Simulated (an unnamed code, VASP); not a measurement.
**Cross-check of LaN between VASP and the unnamed code**

One calculation is typed for both programs; each brings its own data sets. How far apart do they land? The cell is generated by rule, not measured, and may not be a known phase. The two relaxations start from unlike cells of this crystal (the structure described is the unnamed code's start), so only their ends are compared.

Main program and level: unnamed code; plane waves, with VASP 6.6.1 beside it; PBEsol.

The structure was built from a prototype and need not be the compound's stable phase.

### 1. The structure

It takes space group P4/nmm (No. 129, tetragonal). Conventional cell: a = 4.418 Å, b = 4.418 Å, c = 3.124 Å, α = 90.00°, β = 90.00°, γ = 90.00°. Nearest to La lie 8 N at 2.41 to 3.09 Å and 2 La at 3.12 Å. Nearest to N lie 8 La at 2.41 to 3.09 Å. Farther neighbours and most contacts between anions are not listed.

Coordinates:

```cif
data_structure
_symmetry_space_group_name_H-M 'P 1'
_symmetry_Int_Tables_number 1
_cell_length_a 3.1239
_cell_length_b 4.4179
_cell_length_c 4.4179
_cell_angle_alpha 90.000
_cell_angle_beta 90.000
_cell_angle_gamma 90.000
_cell_volume 60.97
loop_
_atom_site_label
_atom_site_type_symbol
_atom_site_fract_x
_atom_site_fract_y
_atom_site_fract_z
_atom_site_occupancy
La1 La 0.19207 0.50000 0.50000 1
La2 La 0.80793 0.00000 0.00000 1
N3 N 0.50000 0.00000 0.50000 1
N4 N 0.50000 0.50000 0.00000 1
```

### 2. VASP: relaxation of cell and atoms, PBEsol, pair 1

The relaxed volume is the usual yardstick between codes: in a stiff, nearly cubic crystal its relative difference is about their pressure difference at one cell divided by the bulk modulus.

Lines of VASP's logs that name or quote its potential files are left out.

File INCAR:

```
SYSTEM = LaN
PREC = Accurate
ENCUT = 600
EDIFF = 1E-07
NELM = 200
ISMEAR = 1
SIGMA = 0.15
LREAL = .FALSE.
ALGO = Normal
GGA = PS
NBANDS = 22
LASPH = .TRUE.
LORBIT = 11
LWAVE = .FALSE.
LCHARG = .FALSE.
ISIF = 3
IBRION = 2
NSW = 80
EDIFFG = -0.005
GGA_COMPAT = .FALSE.
NELMIN = 4
EFERMI = MIDGAP
LMAXMIX = 6
KPAR = 2
```

File POSCAR:

```
LaN
1.0
   -3.6043542426      0.0000000000      0.0000000000
    0.0000000000     -3.1033286847     -3.1033286847
    0.0000000000     -3.1033286847      3.1033286847
La N
2 2
Direct
    0.2218521554      0.5000000000      0.5000000000
    0.7781478446      0.0000000000      0.0000000000
    0.5000000000      0.0000000000      0.5000000000
    0.5000000000      0.5000000000      0.0000000000
```

File KPOINTS:

```
Automatic mesh
0
Gamma
12 8 8
0 0 0
```

The projector-augmented-wave data sets are La and N (PBE family, release 64).

Started as:

```
$ mpirun -np 2 vasp_std
```

Numbers of over 12 decimals in the logs are rounded to 6 here.

Log:

```text
[banner, memory and clock lines left out]
running    2 mpi-ranks, on    1 nodes
 distrk:  each k-point on    1 cores,    2 groups
 distr:  one band on    1 cores,    1 groups

 POSCAR found type information on POSCAR LaN
 POSCAR found :  2 types and       4 ions
|                                                                             |
|               ----> ADVICE to this user running VASP <----                  |
|                                                                             |
|     You enforced a specific xc type in the INCAR file but a different       |
|     [... a line on the potential file left out ...]
|     I HOPE YOU KNOW WHAT YOU ARE DOING!                                     |
|                                                                             |

 LDA part: xc-table for (Slater+PW92), standard interpolation
 POSCAR, INCAR and KPOINTS ok, starting setup
 FFT: planning ... GRIDC
 FFT: planning ... GRID_SOFT
 FFT: planning ... GRID
 WAVECAR not read
 entering main loop
       N       E                     dE             d eps       ncg     rms          rms(c)
DAV:   1     0.363212999097E+03    0.36321E+03   -0.12270E+04  4636   0.240E+03
DAV:   2     0.460853456443E+02   -0.31713E+03   -0.30835E+03  6820   0.382E+02
DAV:   3    -0.297823768715E+02   -0.75868E+02   -0.74549E+02  7682   0.206E+02
DAV:   4    -0.371831897712E+02   -0.74008E+01   -0.71837E+01  8488   0.508E+01
DAV:   5    -0.378034309347E+02   -0.62024E+00   -0.61702E+00  8528   0.190E+01    0.132E+01
DAV:   6    -0.333906483579E+02    0.44128E+01   -0.44715E+01  7472   0.399E+01    0.729E+00
DAV:   7    -0.331389689056E+02    0.25168E+00   -0.58047E+00  8368   0.268E+01    0.383E+00
DAV:   8    -0.331145283373E+02    0.24441E-01   -0.86046E-01  8504   0.685E+00    0.132E+00
DAV:   9    -0.330806818440E+02    0.33846E-01   -0.23172E-01  8552   0.329E+00    0.375E-01
DAV:  10    -0.330826320392E+02   -0.19502E-02   -0.16551E-02  7514   0.115E+00    0.152E-01
DAV:  11    -0.330823570927E+02    0.27495E-03   -0.23205E-03  8968   0.462E-01    0.735E-02
DAV:  12    -0.330823346314E+02    0.22461E-04   -0.48593E-04  7696   0.135E-01    0.150E-02
DAV:  13    -0.330823411689E+02   -0.65376E-05   -0.47479E-05  8920   0.624E-02    0.152E-02
DAV:  14    -0.330823412187E+02   -0.49749E-07   -0.24654E-06  7968   0.130E-02    0.888E-03
DAV:  15    -0.330823401064E+02    0.11123E-05   -0.65641E-06  7864   0.159E-02    0.729E-04
DAV:  16    -0.330823401154E+02   -0.90158E-08   -0.30828E-07  5558   0.573E-03
   1 F= -.33082340E+02 E0= -.33082340E+02  d E =-.330823E+02
[...]
2 F= -.33082349E+02 E0= -.33082349E+02  d E =-.898091E-05
[...]
3 F= -.33082350E+02 E0= -.33082350E+02  d E =-.988400E-05
 curvature:  -0.39 expect dE=-0.376E-05 dE for cont linesearch -0.123E-08
 trial: gam= 0.39649 g(F)=  0.241E-07 g(S)=  0.956E-05 ort =-0.279E-06 (trialstep = 0.957E+00)
 search vector abs. value=  0.133E-04
 bond charge predicted
       N       E                     dE             d eps       ncg     rms          rms(c)
DAV:   1    -0.330823917902E+02   -0.41708E-04   -0.17454E-03  8196   0.689E-01    0.325E-02
DAV:   2    -0.330823629740E+02    0.28816E-04   -0.85589E-05  8232   0.891E-02    0.137E-02
DAV:   3    -0.330823563234E+02    0.66506E-05   -0.21497E-05  8290   0.567E-02    0.408E-03
DAV:   4    -0.330823559481E+02    0.37530E-06   -0.25077E-06  8690   0.131E-02    0.218E-03
DAV:   5    -0.330823556182E+02    0.32987E-06   -0.51600E-07  6800   0.797E-03    0.935E-04
DAV:   6    -0.330823554747E+02    0.14353E-06   -0.11904E-07  4066   0.424E-03    0.314E-04
DAV:   7    -0.330823554835E+02   -0.88307E-08   -0.53608E-08  3780   0.504E-03
   4 F= -.33082355E+02 E0= -.33082355E+02  d E =-.548410E-05
 trial-energy change:   -0.000005  1 .order   -0.000005   -0.000009   -0.000002
 step:   1.1527(harm=  1.1527)  dis= 0.00006  next Energy=   -33.082355 (dE=-0.546E-05)
 reached required accuracy - stopping structural energy minimisation
```

From OUTCAR (step 2):

```text
ion  position               nearest neighbor table
   1  0.222  0.500  0.500-   3 2.41   4 2.41   4 2.41   3 2.41   2 3.49   2 3.49   2 3.49   2 3.49

  LATTYP: Found a simple tetragonal cell.
 ALAT       =     4.3887695144
 C/A-ratio  =     0.8212676083

 Subroutine GETGRP returns: Found 16 space group operations
 (whereof  8 operations were pure point group operations)

The static configuration has the point symmetry C_4v.
 The point group associated with its full space group is D_4h.

 Found    105 irreducible k-points:

   k-points           NKPTS =    105   k-points in BZ     NKDIM =    105   number of bands    NBANDS=     22

   dimension x,y,z NGX =    30 NGY =   36 NGZ =   36
   dimension x,y,z NGXF=    60 NGYF=   72 NGZF=   72

   ENCUT  =  600.0 eV  44.10 Ry    6.64 a.u.   7.20  8.77  8.77*2*pi/ulx,y,z

   NELECT =      32.0000    total number of electrons

 k-points in reciprocal lattice and weights: Automatic mesh
   0.00000000  0.00000000  0.00000000       0.001
   0.08333333  0.00000000  0.00000000       0.003
   0.16666667  0.00000000  0.00000000       0.003
   0.25000000  0.00000000  0.00000000       0.003
   0.33333333  0.00000000  0.00000000       0.003
   0.41666667  0.00000000  0.00000000       0.003
   0.50000000  0.00000000  0.00000000       0.001
   0.00000000  0.12500000  0.00000000       0.005
   0.08333333  0.12500000  0.00000000       0.010
[...]
0.41666667  0.50000000  0.50000000       0.003
   0.50000000  0.50000000  0.50000000       0.001

 average (electrostatic) potential at core
       1 -93.3054       2 -93.3054       3 -58.2361       4 -58.2361

 E-fermi :   9.3952

 k-point     1 :       0.0000    0.0000    0.0000
  band No.  band energies     occupation
    ...
     12       7.5088      2.00000
     13       7.5088      2.00000
     14       7.5848      2.00000
     15       8.4841      2.00000
     16       8.4841      2.00000
     17      10.0700     -0.00000
     18      10.9232     -0.00000
     19      11.2483     -0.00000
     20      11.8643     -0.00000
     21      12.1658     -0.00000
    ...

 k-point     2 :       0.0833    0.0000    0.0000
  band No.  band energies     occupation
    ...
     12       7.3656      2.00000
     13       7.3945      2.00000
     14       7.3945      2.00000
     15       8.4267      2.00000
     16       8.4267      2.00000
     17      10.1177     -0.00000
     18      11.0177     -0.00000
     19      11.4411     -0.00000
     20      11.7452     -0.00000
     21      12.2070     -0.00000
    ...

 k-point     3 :       0.1667    0.0000    0.0000
  band No.  band energies     occupation
    ...
     12       6.8614      2.00000
     13       7.1284      2.00000
     14       7.1284      2.00000
     15       8.2368      2.00000
     16       8.2368      2.00000
     17      10.2572     -0.00000
     18      11.1072     -0.00000
     19      11.8459     -0.00000
     20      12.0267     -0.00000
     21      12.3207     -0.00000
    ...

  Total        0.0033544      0.0033180      0.0033180     -0.0000000      0.0000000      0.0000000
  in kB        0.0774132      0.0765723      0.0765723     -0.0000000      0.0000000      0.0000000
  external PRESSURE =       0.0768526 kB  Pullay stress =       0.0000000 kB

  energy-cutoff  :      600.00
  volume of cell :       69.42
      direct lattice vectors                 reciprocal lattice vectors
    -3.606393671 -0.000000000 -0.000000000    -0.277285314 -0.000000000 -0.000000000
     0.000000000 -3.102442899 -3.102442899     0.000000000 -0.161163321 -0.161163321
     0.000000000 -3.102442899  3.102442899    -0.000000000 -0.161163321  0.161163321

 POSITION                                       TOTAL-FORCE (eV/Angst)
 -----------------------------------------------------------------------------------
     -0.80030     -3.10244      0.00000        -0.003936     -0.000000     -0.000000
     -2.80610     -3.10244      3.10244         0.003936      0.000000      0.000000
     -1.80320     -1.55122      1.55122         0.000000     -0.000000      0.000000
     -1.80320     -1.55122     -1.55122         0.000000     -0.000000      0.000000
 -----------------------------------------------------------------------------------
    total drift:                               -0.000000      0.000000     -0.000000

  FREE ENERGIE OF THE ION-ELECTRON SYSTEM (eV)
  ---------------------------------------------------
  free  energy   TOTEN  =       -33.0823554835 eV

  energy  without entropy=      -33.0823554836  energy(sigma->0) =      -33.08235548

 reached required accuracy - stopping structural energy minimisation

 total charge
# of ion       s       p       d       f       tot
--------------------------------------------------
    1        2.053   5.608   0.877   0.264   8.802
    2        2.053   5.608   0.877   0.264   8.802
    3        1.264   2.349   0.000   0.000   3.612
    4        1.264   2.349   0.000   0.000   3.612
--------------------------------------------------
tot          6.632  15.914   1.754   0.528  24.828

[... 3 further parts left out ...]
```

CONTCAR:

```
LaN
   1.00000000000000
    -3.6063936711305207   -0.0000000000000000   -0.0000000000000000
     0.0000000000000000   -3.1024428991132464   -3.1024428991132464
     0.0000000000000000   -3.1024428991132464    3.1024428991132464
  La              N
     2     2
Direct
     0.2219104561518024    0.5000000000000000    0.5000000000000000
     0.7780895438481976    0.0000000000000000    1.0000000000000000
     0.5000000000000000    0.0000000000000000    0.5000000000000000
     0.5000000000000000    0.5000000000000000    0.0000000000000000
```

Methfessel-Paxton smearing is not meant for a cell with a gap. The run keeps the 16 symmetry operations of its start, so it cannot find a distortion of lower symmetry.

### 3. The unnamed code: relaxation of cell and atoms, PBEsol, pair 1

The unnamed code runs on its default PAW (the set named soft_2) files.

Its own start cell and the same functional, mesh and smearing now go to the unnamed code, which takes its cutoff from its data sets.

File input.yaml:

```yaml
crystal:
  lattice:
    - [-3.1239275038, 0.0, 0.0]
    - [0.0, -3.1239275038, -3.1239275038]
    - [0.0, -3.1239275038, 3.1239275038]
  atoms:
    - { symbol: La, position: [0.1920659168, 0.5, 0.5] }
    - { symbol: La, position: [-0.1920659168, 0.0, 0.0] }
    - { symbol: "N", position: [0.5, 0.0, 0.5] }
    - { symbol: "N", position: [0.5, 0.5, 0.0] }
kpoints:
  mp_grid: { grid: [12, 8, 8] }
hamiltonian:
  xc: pbesol
scf:
  occupations: { method: methfessel_paxton, width: 0.15 }
output:
  forces: true
  stress: true
  eigenvalues: true
relax:
  adjacent_minimum: "off"
  f_tol: 0.002
  max_steps: 120
  cell: { stress_tol: 0.03 }
```

Started as:

```
$ dft run input.yaml --threads 4 --pin off --max-ram 7168MiB --backend cpu --events-out ev --progress --plain --runs-dir out
```

Log:

```text
Engine: dft, aarch64-unknown-linux-gnu
Pseudopotentials: kind: paw
Pseudopotential: La, paw, valence charge 11, recommended cutoff 420 eV (normal), La.paw
Pseudopotential: N, paw, valence charge 5, recommended cutoff 420 eV (normal), N.paw
Functional definition: PBEsol
  exchange = pbesol_x
  correlation = pbesol_c
Crystal: 4 atoms, lattice volume = 60.972 Å³
Basis set: ecut = 420 eV, 1195 PW (Γ), exchange–correlation on 48×60×60 points (8 copies of the dense FFT grid, shifted against one another)
Bands: 20, of which v1, the nominal top of the filled ones, is band 16 counted from 1 (15 counted from 0)
Symmetry: 16 space group operations
Space group: P4/nmm (ITA 129), of the structure as read, at distance tolerance 3.9e-5 Å
k-points: 105 of 768
Non-local potential: La, projectors of the file, l = 0: 3, l = 1: 2, l = 2: 2, l = 3: 3
Non-local potential: N, projectors of the file, l = 0: 2, l = 1: 2, l = 2: 1
PAW form: soft (Blöchl's): semilocal exchange-correlation on the pseudo side does not see the compensation charge
PAW frozen core: La, regenerated for the run's functional, and the local potential with it (the file was generated under x = pbe(κ = 0.804, μ = 0.219515), c = pbe(β = 0.066725))
PAW frozen core: N, regenerated for the run's functional, and the local potential with it (the file was generated under x = pbe(κ = 0.804, μ = 0.219515), c = pbe(β = 0.066725))
PAW one-centre angular grid: La, 590 points (default); XC on 64 Gauss nodes
PAW one-centre angular grid: N, 110 points (default); XC on 64 Gauss nodes
Initial density: superposition of atomic densities (neutral atoms: chi_scale 0, normalization atom), corrected by the library's trained network
Initial wavefunctions: pseudopotential atomic-orbital guess
Functional: x = pbesol(κ = 0.804, μ = 0.123457), c = pbesol(β = 0.046)
SCF iter   1: F=—  HF=-13084.113291 eV  |F-HF|=—  |Δ(HF+E_count)|=         —  Δρ=1.27e-2  dr2=1.03e-1  ethr=1.77e-3  ⟨swp⟩=4.4  Hψ=9789  notcnv=0
preconditioner: auto → Kerker (q_TF=auto, 2.450 Å⁻¹)  [metal: Δε(μ)=0.070 eV  Ē_g=11.741 eV  σ=0.150 eV  W_gap=0.36  n_scr=10 (ndim 8)  ℏωp=25.2 eV  f_vac=0.000  D(μ)=0.15/eV (n_scr^D=0)]
SCF iter   2: F=—  HF=-13084.094277 eV  |F-HF|=—  |Δ(HF+E_count)|=   1.90e-2  S|Δr|=    0.00e0  Δρ=3.08e-3  dr2=4.36e-3  ethr=3.21e-4  ⟨swp⟩=2.7  Hψ=4293  notcnv=0
preconditioner: auto → none  [insulator: Δε(μ)=0.172 eV  Ē_g=11.816 eV  σ=0.150 eV  W_gap=0.70  n_scr=10 (ndim 8)  ℏωp=25.2 eV  f_vac=0.000  D(μ)=0.07/eV (n_scr^D=0)  ε∞_Penn≈5.5]
SCF iter   3: F=—  HF=-13084.093886 eV  |F-HF|=—  |Δ(HF+E_count)|=   3.91e-4  S|Δr|=    0.00e0  Δρ=1.55e-3  dr2=8.59e-4  ethr=1.36e-5  ⟨swp⟩=2.1  Hψ=3846  notcnv=0
SCF iter   4: F=—  HF=-13084.094023 eV  |F-HF|=—  |Δ(HF+E_count)|=   1.37e-4  S|Δr|=    0.00e0  Δρ=5.11e-4  dr2=9.36e-5  ethr=2.69e-6  ⟨swp⟩=2.4  Hψ=2767  notcnv=0
SCF iter   5: F=—  HF=-13084.094098 eV  |F-HF|=—  |Δ(HF+E_count)|=   7.47e-5  S|Δr|=    0.00e0  Δρ=7.60e-5  dr2=1.64e-6  ethr=2.93e-7  ⟨swp⟩=2.4  Hψ=3802  notcnv=0
SCF iter   6: F=-13084.094098 eV  HF=-13084.094098 eV  |F-HF|=4.41e-9  |Δ(HF+E_count)|=   8.17e-7  S|Δr|=    0.00e0  Δρ=8.09e-6  dr2=1.88e-8  ethr=3.13e-10  ⟨swp⟩=5.5  Hψ=11647  notcnv=0
SCF 1 converged in 6 iterations: F = -13084.094098 eV  dr2 = 1.88e-8
  greatest PAW one-centre occupation: 0.971 electrons in one spin orbital (limit 2), on the La atom at site 1 (counted from 0), in its partial waves of l = 0
relax step   1: F+E_penalty+E_count = -13084.09409842 eV  Δ(F+E_penalty+E_count) = +0.000e0 eV  max|allowed force component| = 4.595e-1 eV/Å  Δτ_max = 0.0000 Å  P = +10.352 GPa  Ω = 60.972 Å³  (6 SCF iters, dr2 threshold 1.00e-7 eV, accepted)
[...]
relax step  13: F+E_penalty+E_count = -13084.63785139 eV  Δ(F+E_penalty+E_count) = -2.677e-3 eV  max|allowed force component| = 2.082e-4 eV/Å  Δτ_max = 0.0000 Å  P = +0.014 GPa  Ω = 69.557 Å³  stress off target by 7.26e-2 GPa  SCF on the basis re-selected at this cell (its energy is not comparable with the rows above)  (5 SCF iters)
[...]
relax step  14: F+E_penalty+E_count = -13084.63779166 eV  Δ(F+E_penalty+E_count) = +5.973e-5 eV  max|allowed force component| = 1.129e-4 eV/Å  Δτ_max = 0.0007 Å  P = -0.001 GPa  Ω = 69.603 Å³  energy of the carried Pulay correction = -7.409e-5 eV  (5 SCF iters, dr2 threshold 1.32e-8 eV, accepted)
[...]
relax step  15: F+E_penalty+E_count = -13084.63787460 eV  Δ(F+E_penalty+E_count) = -8.294e-5 eV  max|allowed force component| = 9.728e-5 eV/Å  Δτ_max = 0.0000 Å  P = -0.001 GPa  Ω = 69.603 Å³  stress off target by 7.53e-3 GPa  SCF on the basis re-selected at this cell (its energy is not comparable with the rows above)  (5 SCF iters)
basis re-selected at this cell: Δ(F+E_penalty+E_count) = -8.294e-5 eV, ΔP = +0.000 GPa vs the last step (what re-selecting the basis moved, of the pressure what is left beyond the Pulay correction that the steps carried, after the strain that the cell walked since its last selection, with what the two solves' SCF thresholds leave and, on support functions, any second-order correction that the steps lacked; it is no m [...]
SCF converged after 5 iterations
Stability not checked: this state was not tested for a lower state beside it, because cold or Methfessel-Paxton smearing, or corrected tetrahedra, fill the levels in a way that the test cannot read (fill_not_monotonic; see scf.lower_state_search)
Free energy (F): -13084.637875 eV
Harris-Foulkes:  -13084.637875 eV  (|F-HF|=3.64e-12)
Internal energy: -13084.637875 eV  (E = F + TS)
E sigma→0 (E₀):  -13084.637875 eV
Fermi energy:    13.379364 eV
Step filling:    the computed levels leave a gap of 1.3694 eV = 9.1 smearing widths at the electron count; against every level under it full and every level over it empty, smearing changes F+E_penalty+E_count by +2.33e-10 meV and its σ→0 estimate by -2.30e-9 meV
--- Per-component energies (eV) ---
  E_band       = 35.956761
  E_kinetic    = 647.655128
  E_local      = -816.497724  (includes V_loc(G=0)·N_el)
  E_nonlocal   = 288.321572
  E_hartree    = 267.877993
  E_xc         = -398.702804
  E_vxc        = -450.449292  (∫ρ·V_xc dr)
  E_paw        = -10903.161714  (= ΣΔE_a)
  E_vpaw       = -168.829063  (= ΣTr[D̂ρ^β])
  E_aug_tail   = 0.000172  (compensation charges beyond the density's cutoff)
  E_ewald      = -2170.525713
  E_core_change = 0.395217  (= ΣΔE_core)
  E_smearing   = 0.000000  (= −TS)
  E_closure    = -0.000000  (closes the sum)
  Σ components = -13084.637875   (vs F -13084.637875, Δ=0.00e0)
--- Forces (eV/Å), atoms counted from 1 ---
  atom   1  La    -0.00009728     0.00000000     0.00000000
  atom   2  La     0.00009728    -0.00000000    -0.00000000
  atom   3  N     -0.00000000     0.00000000     0.00000000
  atom   4  N      0.00000000    -0.00000000    -0.00000000
  max |Σ_I F_I| component: 6.07e-18 eV/Å
--- Stress (GPa, compression-positive) ---
        0.007535      -0.000000      -0.000000
       -0.000000      -0.005000       0.000000
       -0.000000       0.000000      -0.005000
  P = ⅓ Tr σ = -0.0008 GPa (-0.008 kbar)
--- Band table (eV; the first three rows and the last of 105) ---
  k-point 0: bands = [... 12 lower, 11.4785, 11.5474, 12.4424, 12.4424, 14.0504, 14.8663, 15.1554, 15.7796]
  k-point 1: bands = [... 12 lower, 11.3957, 11.4963, 12.2888, 12.3257, 14.2889, 15.0593, 15.2424, 15.5652]
  k-point 2: bands = [... 12 lower, 11.2338, 11.5452, 12.0294, 12.1739, 14.7272, 14.9822, 15.1436, 15.5820]
  k-point 104: bands = [... 12 lower, 11.4365, 11.4365, 11.5102, 11.5102, 15.5366, 15.5366, 15.6019, 15.6019]
--- Relaxed structure (12 steps of the walk, 11 accepted, 3 SCFs on fresh bases) ---
  F+E_penalty+E_count = -13084.63787460 eV   max|allowed force component| = 9.728e-5 eV/Å   (the final SCF, on the basis selected at the relaxed cell)
  cell:  # Å, volume = 69.6026 Å³
    - [-3.611812, 0, 0]
    - [0, -3.104097, -3.104097]
    - [0, -3.104097, 3.104097]
  atoms:
    - { symbol: La, position: [0.222399, 0.5, 0.5] }
    - { symbol: La, position: [-0.222399, 0, 0] }
    - { symbol: N, position: [0.500000, 0.0, 0.5] }
    - { symbol: N, position: [0.500000, 0.5, 0.0] }
```

Elapsed: 64 s, on 4 threads of Arm Neoverse N1, shared host.

### 4. Differences

Known differences besides the potentials themselves: the cutoff is 420 eV in the unnamed code and 600 eV in VASP; the unnamed code makes its cores anew for this functional, VASP keeps those of its PBE data sets; the unnamed code adds a Pulay correction to the stress that steers its cell, VASP none. Total energies have different zeros and are not compared.

The two programs side by side:

```csv
quantity,unnamed code,VASP,difference
volume (Å³),69.60,69.42,+0.26 %
"edge a after relaxation, in the typed setting (Å)",3.612,3.606,+0.15 %
"edge b after relaxation, in the typed setting (Å)",4.390,4.388,+0.05 %
```

(Continued in part 2 of 2.)

[Lines on the potential files, build, host, timing and source positions are cut from VASP's logs without a mark.]

[Logs are printed without paths, hosts, clocks, repeated set-up lines and the standing remarks that a program may print on its own settings, such as how far it seeks lower states.]

[Hosts, paths, dates, database ids (printed as entryN), source tags and the programs' standing remarks are cut or masked in the printed files.]

[VASP runs that did not converge can be left out without a line of their own.]
